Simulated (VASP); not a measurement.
# Zr2CO2 in VASP: single point with PBE

Aim: the single point of Zr2CO2 with PBE.

Program: VASP 6.6.1. These are calculated values, not measurements. Logs are shortened: lines on timing, memory, paths and dates and some standing lists are left out, and cuts for length are marked.

**1. The cell of the first run**

The cell holds a slab with vacuum, 5 atoms: a = 3.291 Å, b = 3.291 Å, c = 32.500 Å, α = 90.00°, β = 90.00°, γ = 120.00°.

**2. Single point, PBE**

Input file INCAR:

```
PREC = Accurate ; ENCUT = 520
EDIFF = 1E-6 ; ISMEAR = 0
SIGMA = 0.01 ; LREAL = False
LASPH = True ; NELM = 100
ALGO = Normal ; ISIF = 2
LWAVE = False ; LCHARG = True
LDIPOL = True ; IDIPOL = 3
DIPOL = 0.5 0.5 0.500 ; GGA = PE
LELF = True ; LVHAR = True
LVACPOTAV = True ; NBANDS = 28
LUSENCCL = False
```

Input file KPOINTS:

```
regular mesh
0
Gamma
  6 6 1
```

Input file POSCAR:

```
Zr2CO2
1.0
    3.2912495815      0.0000000000      0.0000000000
   -1.6456247908      2.8503057478      0.0000000000
    0.0000000000      0.0000000000     32.5000000000
C Zr O
1 2 2
Direct
    0.0000000000      0.0000000000      0.5000000000
    0.3333333333      0.6666666667      0.5429021445
    0.6666666667      0.3333333333      0.4570978555
    0.6666666667      0.3333333333      0.5713426817
    0.3333333333      0.6666666667      0.4286573183
```

Potentials or basis: VASP PAW PBE potentials, release 64 (C, Zr_sv, O).

On the command line:

```sh
$ cat potpaw_PBE.64/C/POTCAR potpaw_PBE.64/Zr_sv/POTCAR potpaw_PBE.64/O/POTCAR > POTCAR
$ mpirun -np 1 vasp_std > vasp.out
```

OUTCAR:

```text
PREC = Accurate
   ENCUT = 520
   EDIFF = 1E-6
   ISMEAR = 0
   LREAL = False
   LASPH = True
   NELM = 100
   ISIF = 2
   GGA = PE

 ion  position               nearest neighbor table
   1  0.000  0.000  0.500-   2 2.36   3 2.36   3 2.36   2 2.36   3 2.36   2 2.36
   2  0.333  0.667  0.543-   4 2.11   4 2.11   4 2.11   1 2.36   1 2.36   1 2.36   3 3.37   3 3.37
                             3 3.37
   3  0.667  0.333  0.457-   5 2.11   5 2.11   5 2.11   1 2.36   1 2.36   1 2.36   2 3.37   2 3.37
                             2 3.37
   4  0.667  0.333  0.571-   2 2.11   2 2.11   2 2.11
   5  0.333  0.667  0.429-   3 2.11   3 2.11   3 2.11

  LATTYP: Found a hexagonal cell.
 ALAT       =     3.2912495815
 C/A-ratio  =     9.8746689351

  Lattice vectors:

 A1 = (   3.2912495815,   0.0000000000,   0.0000000000)
 A2 = (  -1.6456247908,   2.8503057478,   0.0000000000)
 A3 = (   0.0000000000,   0.0000000000,  32.5000000000)

Analysis of symmetry for initial positions (statically):
=====================================================================
 Subroutine PRICEL returns:
 Original cell was already a primitive cell.

 Routine SETGRP: Setting up the symmetry group for a
 hexagonal supercell.

 Subroutine GETGRP returns: Found 12 space group operations
 (whereof 12 operations were pure point group operations)
 out of a pool of 24 trial point group operations.

The static configuration has the point symmetry D_3d.

Analysis of symmetry for dynamics (positions and initial velocities):
=====================================================================
 Subroutine PRICEL returns:
 Original cell was already a primitive cell.

 Routine SETGRP: Setting up the symmetry group for a
 hexagonal supercell.

 Subroutine GETGRP returns: Found 12 space group operations
 (whereof 12 operations were pure point group operations)
 out of a pool of 24 trial point group operations.

The dynamic configuration has the point symmetry D_3d.

 Subroutine INISYM returns: Found 12 space group operations
 (whereof 12 operations are pure point group operations),
 and found     1 'primitive' translations

----------------------------------------------------------------------------------------

                                     Primitive cell

  volume of cell :     304.8847

  direct lattice vectors                    reciprocal lattice vectors
     3.291249581  0.000000000  0.000000000     0.303835967  0.175419777 -0.000000000
    -1.645624791  2.850305748  0.000000000     0.000000000  0.350839555  0.000000000
     0.000000000  0.000000000 32.500000000     0.000000000 -0.000000000  0.030769231

  length of vectors
     3.291249581  3.291249582 32.500000000     0.350839555  0.350839555  0.030769231

  position of ions in fractional coordinates (direct lattice)
     0.000000000  0.000000000  0.500000000
     0.333333333  0.666666667  0.542902144
     0.666666667  0.333333333  0.457097856
     0.666666667  0.333333333  0.571342682
     0.333333333  0.666666667  0.428657318

  ion indices of the primitive-cell ions
   primitive index   ion index
                 1           1
                 2           2
                 3           3
                 4           4
                 5           5

----------------------------------------------------------------------------------------

 KPOINTS: regular mesh

Automatic generation of k-mesh.
 Grid dimensions read from file:
 generate k-points for:    6    6    1

 Generating k-lattice:

  Cartesian coordinates                     Fractional coordinates (reciprocal lattice)
     0.050639328  0.029236630 -0.000000000     0.166666667 -0.000000000  0.000000000
     0.000000000  0.058473259  0.000000000     0.000000000  0.166666667  0.000000000
     0.000000000 -0.000000000  0.030769231     0.000000000  0.000000000  1.000000000

  Length of vectors
     0.058473259  0.058473259  0.030769231

  Shift w.r.t. Gamma in fractional coordinates (k-lattice)
     0.000000000  0.000000000  0.000000000

 Subroutine IBZKPT returns following result:
 ===========================================

 Found      7 irreducible k-points:

 Following reciprocal coordinates:
            Coordinates               Weight
  0.000000  0.000000  0.000000      1.000000
  0.166667  0.000000  0.000000      6.000000
  0.333333  0.000000  0.000000      6.000000
  0.500000  0.000000  0.000000      3.000000
  0.166667  0.166667  0.000000      6.000000
  0.333333  0.166667  0.000000     12.000000
  0.333333  0.333333  0.000000      2.000000
   k-points           NKPTS =      7   k-points in BZ     NKDIM =      7   number of bands    NBANDS=     28
   number of dos      NEDOS =    301   number of ions     NIONS =      5
   total plane-waves  NPLWV = 144000
   dimension x,y,z NGX =    24 NGY =   24 NGZ =  250
   dimension x,y,z NGXF=    48 NGYF=   48 NGZF=  500
   ions per type =               1   2   2
   NGX,Y,Z   is equivalent  to a cutoff of  12.12, 12.12, 12.79 a.u.
   NGXF,Y,Z  is equivalent  to a cutoff of  24.25, 24.25, 25.58 a.u.
 SYSTEM =  unknown system
   PREC   = accura    normal or accurate (medium, high low for compatibility)
   ISTART =      0    job   : 0-new  1-cont  2-samecut
   ICHARG =      2    charge: 1-file 2-atom 10-const
   ISPIN  =      1    spin polarized calculation?
   LNONCOLLINEAR =      F non collinear calculations
   LSORBIT =      F    spin-orbit coupling
   LASPH  =      T    aspherical Exc in radial PAW
   ENCUT  =  520.0 eV  38.22 Ry    6.18 a.u.   6.12  6.12 60.43*2*pi/ulx,y,z
   NELM   =    100;   NELMIN=  2; NELMDL= -5     # of ELM steps
   EDIFF  = 0.1E-05   stopping-criterion for ELM
   LREAL  =      F    real-space projection
   EDIFFG = 0.1E-04   stopping-criterion for IOM
   NSW    =      0    number of steps for IOM
   IBRION =     -1    ionic relax: 0-MD 1-quasi-New 2-CG
   NFREE  =      0    steps in history (QN), initial steepest desc. (CG)
   ISIF   =      2    stress and relaxation
   ISYM   =      2    0-nonsym 1-usesym 2-fastsym
   POTIM  = 0.5000    time-step for ionic-motion
   TEBEG  =    0.0;   TEEND  =   0.0 temperature during run
   PSTRESS=    0.0 pullay stress
   NELECT =      40.0000    total number of electrons
   NUPDOWN=      -1.0000    fix difference up-down
   EMIN   =  10.00;   EMAX   =-10.00  energy-range for DOS
   EFERMI =   0.00;   METHOD = LEGACY
   ISMEAR =     0;   SIGMA  =   0.01  broadening in eV -4-tet -1-fermi 0-gaus
   EFERMI_NEDOS =   21; number of points for ismear=-14 and -15
   IALGO  =     38    algorithm
   IMIX   =      4    mixing-type and parameters
     AMIX     =   0.40;   BMIX     =  1.00
     AMIX_MAG =   1.60;   BMIX_MAG =  1.00
  volume/ion in A,a.u.               =      60.98       411.49
  Fermi-wavevector in a.u.,A,eV,Ry     =   0.831859  1.571985  9.415083  0.691989
  Thomas-Fermi vector in A             =   1.944817
   LORBIT       =      0    0 simple, 1 ext, 2 COOP (PROOUT), +10 PAW based schemes
   GGA     = PE    functional components
   LHFCALC =     F    Hartree Fock is set to
   AEXX    =    0.0000 exact exchange contribution
   IVDW    =     0    specifies the selected vdW correction
   LEPSILON=     F    determine dielectric tensor
   LRPA    =     F    only Hartree local field effects (RPA)
 non-spin polarized calculation
 Gauss-broadening in eV      SIGMA  =   0.01
  energy-cutoff  :      520.00
  volume of cell :      304.88
 maximum number of plane-waves:      8298
   NGX = 13   NGY = 13   NGZ =121

 dipolmoment           0.000000      0.000000     -0.000000 electrons x Angstroem

 number of electron      40.0000006 magnetization

 dipolmoment           0.000000      0.000000      0.000000 electrons x Angstroem

 Free energy of the ion-electron system (eV)
  ---------------------------------------------------
  ext. energy  EPLUGINS =         0.00000000
  ---------------------------------------------------
  free energy    TOTEN  =       -47.33922109 eV

  energy without entropy =      -47.33922109  energy(sigma->0) =      -47.33922109

 E-fermi :  -2.5082     XC(G=0):  -2.7334

 val. band max:       -2.5904865855   @ k =   0.0000   0.0000   0.0000
 cond. band min:      -1.6502804664   @ k =   0.5000   0.0000   0.0000
 fundamental gap:      0.9402061191
 Fermi energy:        -2.5081649025

 k-point     1 :       0.0000    0.0000    0.0000
  band No.  band energies     occupation
      1     -51.3573      2.00000
      2     -51.3168      2.00000
      3     -29.7433      2.00000
      4     -29.3927      2.00000
      5     -29.1043      2.00000
      6     -29.1043      2.00000
[... 20 lines left out ...]
     27       1.7667      0.00000
     28       2.4278      0.00000

 k-point     2 :       0.1667    0.0000    0.0000
  band No.  band energies     occupation
      1     -51.3342      2.00000
      2     -51.2984      2.00000
      3     -29.6722      2.00000
      4     -29.4809      2.00000
      5     -29.3253      2.00000
      6     -29.2261      2.00000
[... 20 lines left out ...]
     27       2.3017      0.00000
     28       2.4153      0.00000

 k-point     3 :       0.3333    0.0000    0.0000
  band No.  band energies     occupation
      1     -51.2861      2.00000
      2     -51.2627      2.00000
      3     -29.8660      2.00000
      4     -29.7750      2.00000
      5     -29.5097      2.00000
      6     -29.2538      2.00000
[... 20 lines left out ...]
     27       3.2233      0.00000
     28       3.3268      0.00000

 k-point     4 :       0.5000    0.0000    0.0000
  band No.  band energies     occupation
      1     -51.2599      2.00000
      2     -51.2466      2.00000
      3     -30.0702      2.00000
      4     -29.9788      2.00000
      5     -29.4069      2.00000
      6     -29.2977      2.00000
[... 20 lines left out ...]
     27       3.1615      0.00000
     28       4.3007      0.00000

 k-point     5 :       0.1667    0.1667    0.0000
  band No.  band energies     occupation
      1     -51.2985      2.00000
      2     -51.2713      2.00000
      3     -29.7122      2.00000
      4     -29.6471      2.00000
      5     -29.5534      2.00000
      6     -29.2656      2.00000
[... 20 lines left out ...]
     27       2.8868      0.00000
     28       3.0233      0.00000

 k-point     6 :       0.3333    0.1667    0.0000
  band No.  band energies     occupation
      1     -51.2600      2.00000
      2     -51.2465      2.00000
      3     -29.9563      2.00000
      4     -29.8923      2.00000
      5     -29.4237      2.00000
      6     -29.4088      2.00000
[... 20 lines left out ...]
     27       3.2211      0.00000
     28       4.4172      0.00000

 k-point     7 :       0.3333    0.3333    0.0000
  band No.  band energies     occupation
      1     -51.2427      2.00000
      2     -51.2427      2.00000
      3     -29.8669      2.00000
      4     -29.8669      2.00000
      5     -29.6387      2.00000
      6     -29.5169      2.00000
[... 20 lines left out ...]
     27       3.9503      0.00000
     28       3.9503      0.00000

------------------------ aborting loop because EDIFF is reached ----------------------------------------

  FORCE on cell =-STRESS in cart. coord.  units (eV):
  Direction    XX          YY          ZZ          XY          YZ          ZX
  --------------------------------------------------------------------------------------
  -------------------------------------------------------------------------------------
  Total        1.3350352      1.3350352      0.3948437     -0.0000000      0.0000000     -0.0000000
  in kB        7.0156461      7.0156461      2.0749145     -0.0000000      0.0000000     -0.0000000
  external PRESSURE =       5.3687356 kB  Pullay stress =       0.0000000 kB

 VOLUME and BASIS-vectors are now :
 -----------------------------------------------------------------------------
  energy-cutoff  :      520.00
  volume of cell :      304.88
      direct lattice vectors                 reciprocal lattice vectors
     3.291249581  0.000000000  0.000000000     0.303835967  0.175419777 -0.000000000
    -1.645624791  2.850305748  0.000000000     0.000000000  0.350839555  0.000000000
     0.000000000  0.000000000 32.500000000     0.000000000 -0.000000000  0.030769231

 POSITION                                       TOTAL-FORCE (eV/Angst)
 -----------------------------------------------------------------------------------
      0.00000      0.00000     16.25000         0.000000      0.000000     -0.000000
     -0.00000      1.90020     17.64432        -0.000000      0.000000      0.068055
      1.64562      0.95010     14.85568         0.000000     -0.000000     -0.068055
      1.64562      0.95010     18.56864        -0.000000      0.000000      0.058857
     -0.00000      1.90020     13.93136         0.000000      0.000000     -0.058857
 -----------------------------------------------------------------------------------
    total drift:                                0.000000     -0.000000      0.000000

  FREE ENERGIE OF THE ION-ELECTRON SYSTEM (eV)
  ---------------------------------------------------
  free  energy   TOTEN  =       -47.3392210859 eV

  energy  without entropy=      -47.3392210859  energy(sigma->0) =      -47.33922109

 vacuum level on the upper side and lower side of the slab         2.785         2.785
```

Run time: 33 s. Hardware: 1 × NVIDIA H100 80GB with 1 thread of AMD EPYC 7R13 (Zen 3), shared host; peak memory 1.4 GiB.

What came out:

```yaml
Free_energy: -47.3392 eV
Largest_force: 0.068 eV/Å
Band_gap_on_the_k_mesh: 0.94 eV, indirect (least direct gap 1.85 eV)
```

Forces in eV/Å, atoms in the order of the input:
```
C    0.000  0.000  0.000
Zr   0.000  0.000  0.068
Zr   0.000  0.000 -0.068
O    0.000  0.000  0.059
O    0.000  0.000 -0.059
```
